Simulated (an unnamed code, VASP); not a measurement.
# Cross-check of ZnH90C45S9N2O33F4 between VASP and the unnamed code

Aim: how closely do two programs agree when they are given the same cell, functional and k mesh? The cell is taken from a series of runs on this material, whose earlier steps may have relaxed, scaled, displaced or heated it; both programs get it as it stands.

Method: plane waves, with VASP 6.6.1 beside it; PBE with D3(BJ), in the unnamed code.

**1. Set-up**

The cell holds 184 atoms: 45 C, 33 O, 90 H, 9 S, 2 N, 4 F and 1 Zn. Cell: a = 12.065 Å, b = 12.065 Å, c = 12.065 Å, α = 90.0°, β = 90.0°, γ = 90.0°.

**2. VASP: single point, PBE with D3(BJ)**

A single point takes one fixed geometry, so differences don't come from the geometry; what else differs is listed under the comparison.

Lines of VASP's logs that name or quote its potential files are left out.

INCAR

```
SYSTEM = ZnH90C45S9N2O33F4
PREC = Accurate
ENCUT = 600
EDIFF = 1E-06
NELM = 120
ISMEAR = 0
SIGMA = 0.01
LREAL = Auto
ALGO = Normal
GGA = PE
IVDW = 12
NBANDS = 414
LORBIT = 11
LWAVE = .FALSE.
LCHARG = .FALSE.
ISIF = 2
LASPH = .TRUE.
GGA_COMPAT = .FALSE.
EFERMI = MIDGAP
```

POSCAR

```
ZnH90C45S9N2O33F4
1.0
   12.0649900000      0.0000000000      0.0000000000
    0.0000000000     12.0649900000      0.0000000000
    0.0000000000      0.0000000000     12.0649900000
C O H S N F Zn
45 33 90 9 2 4 1
Direct
    0.7213900000      0.9639800000      0.9449000000
    0.7700600000      0.9356700000      0.0535500000
    0.8691000000      0.9984000000      0.2089100000
    0.9758300000      0.0639300000      0.3601900000
    0.0440700000      0.1588100000      0.4043100000
    0.4887200000      0.5295900000      0.5378800000
    0.4769600000      0.4864500000      0.4214300000
    0.2936900000      0.4691200000      0.3644100000
    0.1201600000      0.4525500000      0.2870500000
    0.1344900000      0.3668400000      0.1967900000
    0.7290900000      0.6163100000      0.8724300000
    0.7902300000      0.5327100000      0.9455000000
    0.8040200000      0.4743700000      0.1230600000
    0.8195300000      0.3759000000      0.2811200000
    0.7483900000      0.2842700000      0.3230200000
    0.3035600000      0.7799300000      0.4610000000
    0.1981700000      0.8495300000      0.4860800000
    0.1093700000      0.7240300000      0.6052900000
    0.0491400000      0.6133700000      0.7537500000
    0.0812000000      0.6112800000      0.8767800000
    0.6473900000      0.7126100000      0.2340200000
    0.5630500000      0.7184800000      0.1468400000
    0.3721000000      0.7218200000      0.1509200000
    0.1819200000      0.7115900000      0.1507700000
    0.0799700000      0.7372100000      0.2227300000
    0.0545600000      0.1741200000      0.0082200000
    0.9565100000      0.1932900000      0.9357600000
    0.9899900000      0.1564700000      0.8209100000
    0.0490700000      0.0463700000      0.8328700000
    0.8222800000      0.8560800000      0.4941300000
[... 148 atom lines left out ...]
    0.7453200000      0.2718300000      0.7441800000
    0.5843500000      0.2863300000      0.1549100000
    0.3451000000      0.4833400000      0.0000500000
    0.6138100000      0.2993900000      0.5956300000
    0.8975100000      0.2622400000      0.6008600000
    0.3864800000      0.1356300000      0.9700300000
```

KPOINTS

```
Automatic mesh
0
Gamma
1 1 1
0 0 0
```

The projector-augmented-wave data sets are C, O, H, S, N, F and Zn (PBE family, release 64).

On the command line:

```console
$ export OMP_NUM_THREADS=3
$ mpirun -np 1 vasp_gam
```

Numbers of over 12 decimals in the logs are rounded to 6 here.

Log:

```text
[banner, memory and clock lines left out]
running    1 mpi-ranks, on    1 nodes
[...]
Offloading initialized ...    1 GPUs detected
[...]
LDA part: xc-table for (Slater+PW92), standard interpolation
 POSCAR, INCAR and KPOINTS ok, starting setup
[...]
entering main loop
       N       E                     dE             d eps       ncg     rms          rms(c)
DAV:   1     0.513875864669E+04    0.51388E+04   -0.33793E+05   828   0.149E+03
DAV:   2    -0.528187976012E+03   -0.56669E+04   -0.53449E+04  1020   0.344E+02
DAV:   3    -0.110978983489E+04   -0.58160E+03   -0.57463E+03  1018   0.120E+02
DAV:   4    -0.112691726994E+04   -0.17127E+02   -0.17030E+02  1048   0.237E+01
[...]
DAV:  18    -0.101994070437E+04    0.16091E-05   -0.50958E-05  1176   0.164E-02    0.813E-03
DAV:  19    -0.101994070377E+04    0.59672E-06   -0.10611E-05  1056   0.806E-03    0.467E-03
DAV:  20    -0.101994070291E+04    0.86256E-06   -0.85404E-07   752   0.612E-03
   1 F= -.10321663E+04 E0= -.10321663E+04  d E =0.000000E+00
```

Parts of OUTCAR (step 2):

```text
  FREE ENERGIE OF THE ION-ELECTRON SYSTEM (eV)
  ---------------------------------------------------
  free  energy   TOTEN  =     -1032.1662896431 eV

  energy  without entropy=    -1032.1662896431  energy(sigma->0) =    -1032.16628964
```

The run ends at a pressure of 2.54 GPa, with forces up to 5.0 eV/Å.

**3. The unnamed code: single point, PBE with D3(BJ)**

The unnamed code runs on its default PAW (the set named soft_2) files.

The same cell, functional and mesh now go to the unnamed code, which takes its cutoff from its data sets.

input.yaml

```yaml
crystal:
  lattice:
    - [12.06499, 0.0, 0.0]
    - [0.0, 12.06499, 0.0]
    - [0.0, 0.0, 12.06499]
  atoms:
    - { symbol: C, position: [0.72139, 0.96398, 0.9449] }
    - { symbol: C, position: [0.77006, 0.93567, 0.05355] }
    - { symbol: O, position: [0.81968, 0.02461, 0.11054] }
    - { symbol: C, position: [0.8691, 0.9984, 0.20891] }
    - { symbol: O, position: [0.86873, 0.90718, 0.25468] }
    - { symbol: O, position: [0.922, 0.08947, 0.25236] }
    - { symbol: C, position: [0.97583, 0.06393, 0.36019] }
    - { symbol: C, position: [0.04407, 0.15881, 0.40431] }
    - { symbol: H, position: [0.6648, 0.03326, 0.96091] }
    - { symbol: H, position: [0.67912, 0.89451, 0.90385] }
    - { symbol: H, position: [0.78346, 0.0005, 0.88432] }
    - { symbol: H, position: [0.83286, 0.87046, 0.04215] }
    - { symbol: H, position: [0.70454, 0.90958, 0.10425] }
    - { symbol: H, position: [0.91004, 0.04587, 0.42053] }
    - { symbol: H, position: [0.02206, 0.98217, 0.34824] }
    - { symbol: H, position: [0.11366, 0.16242, 0.3426] }
    - { symbol: H, position: [0.08465, 0.1311, 0.48332] }
    - { symbol: H, position: [0.00637, 0.23578, 0.3952] }
    - { symbol: C, position: [0.48872, 0.52959, 0.53788] }
    - { symbol: C, position: [0.47696, 0.48645, 0.42143] }
    - { symbol: O, position: [0.38033, 0.53708, 0.3768] }
    - { symbol: C, position: [0.29369, 0.46912, 0.36441] }
    - { symbol: O, position: [0.29046, 0.37203, 0.38984] }
    - { symbol: O, position: [0.21166, 0.52642, 0.30997] }
    - { symbol: C, position: [0.12016, 0.45255, 0.28705] }
    - { symbol: C, position: [0.13449, 0.36684, 0.19679] }
    - { symbol: H, position: [0.41537, 0.53505, 0.58502] }
    - { symbol: H, position: [0.51577, 0.61262, 0.52775] }
    - { symbol: H, position: [0.54874, 0.47562, 0.57313] }
    - { symbol: H, position: [0.47322, 0.3939, 0.4256] }
    - { symbol: H, position: [0.54837, 0.50284, 0.36495] }
    - { symbol: H, position: [0.08367, 0.41867, 0.36078] }
    - { symbol: H, position: [0.05137, 0.49551, 0.25583] }
    - { symbol: H, position: [0.06464, 0.31256, 0.18538] }
    - { symbol: H, position: [0.20656, 0.31843, 0.22336] }
    - { symbol: H, position: [0.1438, 0.40876, 0.11667] }
    - { symbol: C, position: [0.72909, 0.61631, 0.87243] }
    - { symbol: C, position: [0.79023, 0.53271, 0.9455] }
    - { symbol: O, position: [0.73087, 0.51923, 0.05128] }
    - { symbol: C, position: [0.80402, 0.47437, 0.12306] }
    - { symbol: O, position: [0.90551, 0.45971, 0.09541] }
    - { symbol: O, position: [0.75495, 0.44214, 0.2182] }
    - { symbol: C, position: [0.81953, 0.3759, 0.28112] }
    - { symbol: C, position: [0.74839, 0.28427, 0.32302] }
    - { symbol: H, position: [0.64476, 0.58413, 0.84495] }
    - { symbol: H, position: [0.77706, 0.62735, 0.7963] }
    - { symbol: H, position: [0.72079, 0.70143, 0.91616] }
    - { symbol: H, position: [0.87194, 0.57146, 0.95866] }
    - { symbol: H, position: [0.79711, 0.45766, 0.90335] }
    - { symbol: H, position: [0.88142, 0.32632, 0.2401] }
    - { symbol: H, position: [0.86249, 0.42885, 0.35236] }
    - { symbol: H, position: [0.67125, 0.32495, 0.34183] }
    - { symbol: H, position: [0.77278, 0.25246, 0.40187] }
    - { symbol: H, position: [0.73651, 0.21994, 0.26595] }
    - { symbol: C, position: [0.30356, 0.77993, 0.461] }
    - { symbol: C, position: [0.19817, 0.84953, 0.48608] }
    - { symbol: O, position: [0.14744, 0.82699, 0.58841] }
    - { symbol: C, position: [0.10937, 0.72403, 0.60529] }
    - { symbol: O, position: [0.11604, 0.64848, 0.53797] }
    - { symbol: O, position: [0.07725, 0.72453, 0.71534] }
    - { symbol: C, position: [0.04914, 0.61337, 0.75375] }
    - { symbol: C, position: [0.0812, 0.61128, 0.87678] }
[... 10 lines left out ...]
    - { symbol: C, position: [0.64739, 0.71261, 0.23402] }
    - { symbol: C, position: [0.56305, 0.71848, 0.14684] }
    - { symbol: O, position: [0.46416, 0.74357, 0.21202] }
    - { symbol: C, position: [0.3721, 0.72182, 0.15092] }
    - { symbol: O, position: [0.36375, 0.68587, 0.05545] }
    - { symbol: O, position: [0.2775, 0.7546, 0.20414] }
    - { symbol: C, position: [0.18192, 0.71159, 0.15077] }
    - { symbol: C, position: [0.07997, 0.73721, 0.22273] }
[... 10 lines left out ...]
    - { symbol: O, position: [0.22612, 0.07844, 0.962] }
    - { symbol: S, position: [0.10781, 0.04935, 0.96469] }
    - { symbol: O, position: [0.05609, 0.96292, 0.0308] }
    - { symbol: C, position: [0.05456, 0.17412, 0.00822] }
    - { symbol: C, position: [0.95651, 0.19329, 0.93576] }
    - { symbol: C, position: [0.98999, 0.15647, 0.82091] }
    - { symbol: C, position: [0.04907, 0.04637, 0.83287] }
[... 8 lines left out ...]
    - { symbol: O, position: [0.71405, 0.83102, 0.67622] }
    - { symbol: S, position: [0.70677, 0.80365, 0.55631] }
    - { symbol: O, position: [0.60806, 0.82498, 0.48827] }
    - { symbol: C, position: [0.82228, 0.85608, 0.49413] }
[... 11 lines left out ...]
    - { symbol: O, position: [0.39069, 0.06166, 0.1077] }
    - { symbol: S, position: [0.38065, 0.03757, 0.22863] }
    - { symbol: O, position: [0.28211, 0.98096, 0.27594] }
[... 12 lines left out ...]
    - { symbol: O, position: [0.36008, 0.20955, 0.84326] }
    - { symbol: S, position: [0.3599, 0.3005, 0.76374] }
    - { symbol: O, position: [0.44616, 0.38437, 0.77109] }
    - { symbol: C, position: [0.34922, 0.24426, 0.6278] }
    - { symbol: C, position: [0.22796, 0.24714, 0.60447] }
    - { symbol: C, position: [0.18503, 0.35864, 0.64929] }
    - { symbol: C, position: [0.23082, 0.36342, 0.76635] }
[... 8 lines left out ...]
    - { symbol: O, position: [0.29235, 0.99383, 0.71322] }
    - { symbol: S, position: [0.37138, 0.94355, 0.7893] }
    - { symbol: O, position: [0.42075, 0.00327, 0.88342] }
    - { symbol: C, position: [0.29779, 0.82589, 0.84091] }
    - { symbol: C, position: [0.35286, 0.71707, 0.8009] }
    - { symbol: C, position: [0.47347, 0.75062, 0.78088] }
    - { symbol: C, position: [0.47328, 0.86334, 0.72934] }
    - { symbol: H, position: [0.30812, 0.84108, 0.92946] }
    - { symbol: H, position: [0.21103, 0.82773, 0.81492] }
    - { symbol: H, position: [0.31589, 0.68634, 0.72244] }
    - { symbol: H, position: [0.35626, 0.66018, 0.86733] }
    - { symbol: H, position: [0.52031, 0.74308, 0.85581] }
    - { symbol: H, position: [0.52212, 0.70433, 0.72536] }
    - { symbol: H, position: [0.45054, 0.859, 0.63773] }
    - { symbol: H, position: [0.55327, 0.91052, 0.74999] }
    - { symbol: "N", position: [0.52284, 0.39989, 0.99372] }
    - { symbol: S, position: [0.59107, 0.292, 0.02272] }
    - { symbol: O, position: [0.70787, 0.29498, 0.0009] }
    - { symbol: O, position: [0.53335, 0.1903, 0.99283] }
    - { symbol: F, position: [0.58435, 0.28633, 0.15491] }
    - { symbol: S, position: [0.41303, 0.39463, 0.06344] }
    - { symbol: O, position: [0.34979, 0.29389, 0.04967] }
    - { symbol: O, position: [0.42163, 0.43856, 0.17612] }
    - { symbol: F, position: [0.3451, 0.48334, 5.0e-05] }
    - { symbol: "N", position: [0.74532, 0.27183, 0.74418] }
    - { symbol: S, position: [0.6669, 0.20209, 0.6667] }
    - { symbol: O, position: [0.57398, 0.15112, 0.72241] }
    - { symbol: O, position: [0.72323, 0.13164, 0.5838] }
    - { symbol: F, position: [0.61381, 0.29939, 0.59563] }
    - { symbol: S, position: [0.82223, 0.35159, 0.664] }
    - { symbol: O, position: [0.77275, 0.41429, 0.57476] }
    - { symbol: O, position: [0.91215, 0.4028, 0.73041] }
    - { symbol: F, position: [0.89751, 0.26224, 0.60086] }
    - { symbol: Zn, position: [0.38648, 0.13563, 0.97003] }
kpoints:
  mp_grid: { grid: [1, 1, 1] }
hamiltonian:
  xc: pbe
  dispersion: d3bj
scf:
  occupations: { method: fixed }
output:
  forces: true
  stress: true
  populations: true
  dos:
    method: { smearing: { sigma: 0.08 } }
    de: 0.1
    projected: { site_lists: { C: [C], F: [F], H: [H], "N": ["N"], O: [O] } }
  eigenvalues: true
  write_density: true
  write_potential: true
  volumetric_format: npy
```

On the command line:

```console
$ dft run input.yaml --threads 8 --pin off --max-ram 15872MiB --backend cpu --events-out ev --progress --plain --runs-dir out
```

Log:

```text
Engine: dft, aarch64-unknown-linux-gnu
Pseudopotentials: kind: paw
Pseudopotential: C, paw, valence charge 4, recommended cutoff 420 eV (normal), C.paw
Pseudopotential: O, paw, valence charge 6, recommended cutoff 420 eV (normal), O.paw
Pseudopotential: H, paw, valence charge 1, recommended cutoff 420 eV (normal), H.paw
Pseudopotential: S, paw, valence charge 6, recommended cutoff 420 eV (normal), S.paw
Pseudopotential: N, paw, valence charge 5, recommended cutoff 420 eV (normal), N.paw
Pseudopotential: F, paw, valence charge 7, recommended cutoff 420 eV (normal), F.paw
Pseudopotential: Zn, paw, valence charge 12, recommended cutoff 420 eV (normal), Zn.paw
Functional definition: PBE
  parameter kappa = 0.804
  parameter beta = 0.066725
  exchange = pbe_x(kappa = kappa, mu = beta*pi^2/3)
  correlation = pbe_c(beta = beta)
Crystal: 184 atoms, lattice volume = 1756.228 Å³
Basis set: ecut = 420 eV, 34457 PW (Γ), exchange–correlation on 162×162×162 points (8 copies of the dense FFT grid, shifted against one another)
Bands: 470, of which v1, the nominal top of the filled ones, is band 286 counted from 1 (285 counted from 0)
Symmetry: 1 space group operations
Space group: P1 (ITA 1), of the structure as read, at distance tolerance 1.2e-4 Å
k-points: 1
Non-local potential: C, projectors of the file, l = 0: 2, l = 1: 2, l = 2: 1
Non-local potential: O, projectors of the file, l = 0: 2, l = 1: 2, l = 2: 1
Non-local potential: H, projectors of the file, l = 0: 2, l = 1: 1
Non-local potential: S, projectors of the file, l = 0: 2, l = 1: 2, l = 2: 2
Non-local potential: N, projectors of the file, l = 0: 2, l = 1: 2, l = 2: 1
Non-local potential: F, projectors of the file, l = 0: 2, l = 1: 2, l = 2: 1
Non-local potential: Zn, projectors of the file, l = 0: 2, l = 1: 2, l = 2: 3, l = 3: 1
PAW form: soft (Blöchl's): semilocal exchange-correlation on the pseudo side does not see the compensation charge
PAW one-centre angular grid: C, 110 points (default); XC on 64 Gauss nodes
PAW one-centre angular grid: O, 110 points (default); XC on 64 Gauss nodes
PAW one-centre angular grid: H, 110 points (default); XC on 64 Gauss nodes
PAW one-centre angular grid: S, 110 points (default); XC on 64 Gauss nodes
PAW one-centre angular grid: N, 110 points (default); XC on 64 Gauss nodes
PAW one-centre angular grid: F, 110 points (default); XC on 64 Gauss nodes
PAW one-centre angular grid: Zn, 590 points (default); XC on 64 Gauss nodes
Initial density: superposition of atomic densities (neutral atoms: chi_scale 0, normalization atom), corrected by the library's trained network
Initial wavefunctions: pseudopotential atomic-orbital guess
Functional: x = pbe(κ = 0.804, μ = 0.219515), c = pbe(β = 0.066725)
SCF iter   1: F=—  HF=-46879.054123 eV  |F-HF|=—  |Δ(HF+E_count)|=         —  Δρ=6.02e-3  dr2=9.96e-1  ethr=1.77e-3  ⟨swp⟩=5.0  Hψ=1790  notcnv=0  defer=178
preconditioner: auto → Resta (q_TF=auto, 2.263 Å⁻¹)  ε∞=2.6  [insulator: Δε(μ)=4.933 eV  Ē_g=16.427 eV  n_scr=340 (ndim 8)  ℏωp=21.0 eV  f_vac=0.177  ε∞_Penn≈2.6]
SCF iter   2: F=—  HF=-46878.770147 eV  |F-HF|=—  |Δ(HF+E_count)|=   2.84e-1  Δρ=3.26e-3  dr2=2.09e-1  ethr=1.74e-4  ⟨swp⟩=3.0  Hψ=796  notcnv=0  defer=182
SCF iter   3: F=—  HF=-46878.746341 eV  |F-HF|=—  |Δ(HF+E_count)|=   2.38e-2  Δρ=1.56e-3  dr2=6.88e-2  ethr=3.66e-5  ⟨swp⟩=3.0  Hψ=577  notcnv=0  defer=182
SCF iter   4: F=—  HF=-46878.732083 eV  |F-HF|=—  |Δ(HF+E_count)|=   1.43e-2  Δρ=5.92e-4  dr2=8.80e-3  ethr=1.20e-5  ⟨swp⟩=4.0  Hψ=562  notcnv=0  defer=182
SCF iter   5: F=—  HF=-46878.730621 eV  |F-HF|=—  |Δ(HF+E_count)|=   1.46e-3  Δρ=4.08e-4  dr2=2.90e-3  ethr=1.54e-6  ⟨swp⟩=2.0  Hψ=823  notcnv=0  defer=180
SCF iter   6: F=—  HF=-46878.730117 eV  |F-HF|=—  |Δ(HF+E_count)|=   5.04e-4  Δρ=1.24e-4  dr2=2.60e-4  ethr=5.08e-7  ⟨swp⟩=2.0  Hψ=576  notcnv=0  defer=179
SCF iter   7: F=—  HF=-46878.730172 eV  |F-HF|=—  |Δ(HF+E_count)|=   5.43e-5  Δρ=3.88e-5  dr2=2.49e-5  ethr=4.54e-8  ⟨swp⟩=2.0  Hψ=567  notcnv=0  defer=177
SCF iter   8: F=—  HF=-46878.734079 eV  |F-HF|=—  |Δ(HF+E_count)|=   3.91e-3  Δρ=2.35e-5  dr2=8.10e-6  ethr=4.35e-9  ⟨swp⟩=2.0  Hψ=755  notcnv=0  defer=177
SCF iter   9: F=—  HF=-46878.734079 eV  |F-HF|=—  |Δ(HF+E_count)|=   2.85e-8  Δρ=6.52e-6  dr2=6.50e-7  ethr=1.42e-9  ⟨swp⟩=2.0  Hψ=573  notcnv=0  defer=177
SCF iter  10: F=—  HF=-46878.734080 eV  |F-HF|=—  |Δ(HF+E_count)|=   3.48e-7  Δρ=2.65e-6  dr2=1.15e-7  ethr=1.14e-10  ⟨swp⟩=2.0  Hψ=574  notcnv=0  defer=177
SCF iter  11: F=-46878.734080 eV  HF=-46878.734080 eV  |F-HF|=9.82e-10  |Δ(HF+E_count)|=   3.78e-8  Δρ=1.05e-6  dr2=1.80e-8  ethr=1.75e-11  ⟨swp⟩=20.0  Hψ=4368  notcnv=0
SCF 1 converged in 11 iterations: F = -46878.734080 eV  dr2 = 1.80e-8
[...]
--- Löwdin populations: 184 sites ---
  site symbol       q [e]
     0      C      4.4365
     1      C      4.0440
     2      O      6.2649
     3      C      3.3024
     4      O      6.4353
     5      O      6.2921
     6      C      4.0291
     7      C      4.4472
     8      H      0.7959
     9      H      0.8012
    10      H      0.8286
    11      H      0.8129
    12      H      0.8226
    13      H      0.8176
    14      H      0.8238
    15      H      0.8194
    16      H      0.8051
    17      H      0.7880
    18      C      4.4877
    19      C      4.0288
    20      O      6.2457
    21      C      3.2946
    22      O      6.4448
    23      O      6.2678
[...]
176      O      6.7195
   177      O      6.7395
   178      F      7.4089
   179      S      3.6795
   180      O      6.6808
   181      O      6.7258
   182      F      7.4157
   183     Zn     10.4194
  spilling = 0.015538 (of n_electrons = 572.000000)
```

It took 18 s on 8 threads of Arm Neoverse V2, shared host; peak memory 2.6 GiB.

Reading the cycles: dr2 is the Hartree energy of the density residual (eV), the measure of convergence; HF is the Harris–Foulkes estimate of the energy, which meets the free energy F at convergence.

**4. Differences**

Known differences besides the potentials themselves: fixed occupations in the unnamed code, narrow Gaussian smearing in VASP; the cutoff is 420 eV in the unnamed code and 600 eV in VASP (PREC = Accurate, projectors in real space). Total energies have different zeros and are not compared.

The two programs side by side:

```csv
quantity,unnamed code,VASP,difference
pressure (GPa),2.78,2.54,+0.23
gap on the k mesh (eV),5.043,5.014,+0.029
```

Forces on 10 of the 184 atoms, those with the largest forces and the largest differences (eV/Å; atoms numbered as in POSCAR):

```csv
atom,"unnamed code x, y, z","VASP x, y, z"
C5,"2.597, -2.700, -1.885","2.594, -2.679, -1.872"
C12,"-0.658, 3.434, -0.193","-0.633, 3.440, -0.288"
C13,"2.940, -0.475, -1.772","2.805, -0.445, -1.699"
C14,"2.614, -1.295, 3.884","2.699, -1.385, 4.005"
O50,"-0.267, -0.134, 0.441","-0.285, -0.601, 0.562"
O53,"-3.264, 0.201, 1.955","-2.966, 0.159, 1.875"
O54,"-0.647, 2.098, -2.907","-0.776, 2.148, -2.878"
O56,"-0.559, 0.237, 0.998","-0.531, -0.095, 0.704"
O67,"-0.707, 0.839, -2.003","-0.719, 1.177, -2.317"
S177,"2.843, 0.509, 1.587","2.733, 0.727, 1.556"
```

The forces differ by 78 meV/Å r.m.s., which is 8.0 % of the r.m.s. force of 0.974 eV/Å (both taken over all components). A gap on the mesh is an upper bound, since the band edges may lie between its points.

**5. Summary of results**

```json
{"r.m.s. force difference (single point, PBE with D3(BJ))": "8.0 % of the r.m.s. force"}
```

In words: The r.m.s. force difference is 8.0 % of the r.m.s. force (single point, PBE with D3(BJ)), beyond the 3 % picked in this series as the mark of a large difference. What causes the difference of the single point, PBE with D3(BJ) pair stays open here. How closely two codes agree says nothing of how well the functional describes the real material.

[Lines on the potential files, build, host, timing and source positions are cut from VASP's logs without a mark.]

[Logs are printed without paths, hosts, clocks, repeated set-up lines and the standing remarks that a program may print on its own settings, such as how far it seeks lower states.]

[Hosts, paths, dates, database ids (printed as entryN), source tags and the programs' standing remarks are cut or masked in the printed files.]

[VASP runs that did not converge can be left out without a line of their own.]
